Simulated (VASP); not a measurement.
Here is a VASP 6.6.1 calculation.

INCAR

```
PREC = Accurate ; ENCUT = 520
EDIFF = 1E-7 ; ISMEAR = -1
SIGMA = 0.05 ; LREAL = False
LASPH = True ; NELM = 100
ALGO = Fast ; ISIF = 2
LWAVE = False ; LCHARG = False
GGA = PE ; NBANDS = 26
```

File KPOINTS:

```
Automatic mesh
0
Gamma
  4 4 1
```

The input POSCAR:

```
HfIr3
1.0
   -4.0625950000      0.0000000000      0.0000000000
   -0.0079730000      4.0689120000      0.0000000000
    0.0000000000      0.0000000000    -13.7085550000
Ir Hf
3 1
Direct
    0.9945241666      0.5306777340      0.9038493846
    0.4553502415      0.5250703382      0.7808246748
    0.5645205830      0.9596766900      0.9171142400
    0.9624320507      0.0696554755      0.7948688976
```

Potentials or basis: VASP PAW PBE potentials, release 64 (Ir, Hf_pv).

Run with:

```sh
$ cat potpaw_PBE.64/Ir/POTCAR potpaw_PBE.64/Hf_pv/POTCAR > POTCAR
$ mpirun -np 1 vasp_std > vasp.out
```

Q: Estimate the band gap on the k mesh.

A: None (metal or under the smearing width).

Q: Predict the largest force.

A: 4.785 eV/Å.

Forces in eV/Å, atoms in the order of the input:
```
Ir  -0.534  0.575 -2.664
Ir  -1.025 -0.242  0.174
Ir   3.475  1.204 -1.615
Hf  -1.917 -1.537  4.106
```

Caveat: the k mesh is coarse (spacing up to 0.39 Å⁻¹), so the values aren't converged. Spin-orbit coupling is left out, which matters for the levels of Hf, Ir.

Time and hardware: the PBE single point behind this (4 atoms in its input) took 63 s (wall time) on one MPI rank of Intel Xeon 6975P-C (Granite Rapids). The host was shared, so the time is rough.
